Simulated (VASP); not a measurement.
All values below come from PBE GGA, VASP's PBE PAW potentials (set 64) (plane waves; VASP 6.6.1).

Input for VASP

**POSCAR**
```
NbN
1
    0.0000000000     2.2389000000     2.2389000000
    2.2389000000     0.0000000000     2.2389000000
    2.2389000000     2.2389000000     0.0000000000
Nb N
1 1
Direct
  0.0000000000   0.0000000000   0.0000000000
  0.5000000000   0.5000000000   0.5000000000
```

INCAR:
```
SIGMA = 0.1   ! width (eV)
ALGO = Normal   ! blocked Davidson
LWAVE = F
EDIFF = 1E-6   ! SCF stop (eV)
LMAXMIX = 4
ISMEAR = 1   ! Methfessel-Paxton
LASPH = T
LREAL = F
PREC = Accurate
LCHARG = F
GGA = PE   ! PBE
ISIF = 2   ! forces and stress, cell fixed
NELM = 100   ! most electronic steps
KGAMMA = T
ENCUT = 520   ! plane-wave cut-off (eV)
KSPACING = 0.16
SYSTEM = NbN
```

POTCAR, in this order: Nb_sv N (PBE.64 set). Program: vasp_std.

Output of the run:

OSZICAR:
```
       N       E                     dE             d eps       ncg     rms          rms(c)
DAV:   1     0.168255359517E+03    0.16826E+03   -0.10418E+04  3770   0.145E+03
DAV:   2    -0.132154518120E+02   -0.18147E+03   -0.17523E+03  4405   0.494E+02
DAV:   3    -0.233729751733E+02   -0.10158E+02   -0.98040E+01  5445   0.997E+01
DAV:   4    -0.239622456892E+02   -0.58927E+00   -0.57045E+00  5499   0.233E+01
DAV:   5    -0.239884060665E+02   -0.26160E-01   -0.26140E-01  5687   0.378E+00    0.122E+01
DAV:   6    -0.207160711524E+02    0.32723E+01   -0.16733E+01  6040   0.381E+01    0.465E+00
DAV:   7    -0.205221001819E+02    0.19397E+00   -0.10341E+00  5689   0.109E+01    0.255E+00
DAV:   8    -0.205054530132E+02    0.16647E-01   -0.19734E-01  5336   0.502E+00    0.788E-01
DAV:   9    -0.205021086005E+02    0.33444E-02   -0.32271E-02  5368   0.206E+00    0.458E-01
DAV:  10    -0.205021088698E+02   -0.26938E-06   -0.19753E-03  5598   0.576E-01    0.136E-01
DAV:  11    -0.205020228232E+02    0.86047E-04   -0.70958E-04  5436   0.274E-01    0.428E-02
DAV:  12    -0.205020216714E+02    0.11518E-05   -0.50878E-05  4763   0.777E-02    0.657E-03
DAV:  13    -0.205020213566E+02    0.31485E-06   -0.36271E-06  4608   0.239E-02
   1 F= -.20502021E+02 E0= -.20501721E+02  d E =-.900084E-03
```

OUTCAR:
```
------------------------ aborting loop because EDIFF is reached ----------------------------------------
  FORCE on cell =-STRESS in cart. coord.  units (eV):
  Direction    XX          YY          ZZ          XY          YZ          ZX
  --------------------------------------------------------------------------------------
  Total       -1.5792966     -1.5792966     -1.5792966      0.0000000      0.0000000      0.0000000
  in kB     -112.7301790   -112.7301790   -112.7301790      0.0000000      0.0000000      0.0000000
  external PRESSURE =    -112.7301790 kB  Pullay stress =       0.0000000 kB
  volume of cell :       22.45
      direct lattice vectors                 reciprocal lattice vectors
     0.000000000  2.238900000  2.238900000    -0.223323954  0.223323954  0.223323954
     2.238900000  0.000000000  2.238900000     0.223323954 -0.223323954  0.223323954
     2.238900000  2.238900000  0.000000000     0.223323954  0.223323954 -0.223323954
  FREE ENERGIE OF THE ION-ELECTRON SYSTEM (eV)
  ---------------------------------------------------
  free  energy   TOTEN  =       -20.5020213566 eV

  energy  without entropy=      -20.5011212723  energy(sigma->0) =      -20.50172133
```
(Selected blocks of OUTCAR.)

The compound is NbN in the rock salt structure, the cubic δ form, which competes with hexagonal ones. The cell was not relaxed at this level. The run is one of a series of settings (KGAMMA = .TRUE., KSPACING = 0.16, KPOINTS file removed against the base run), some of them coarse on purpose. VASP warned that the highest band is occupied, so more bands are needed.
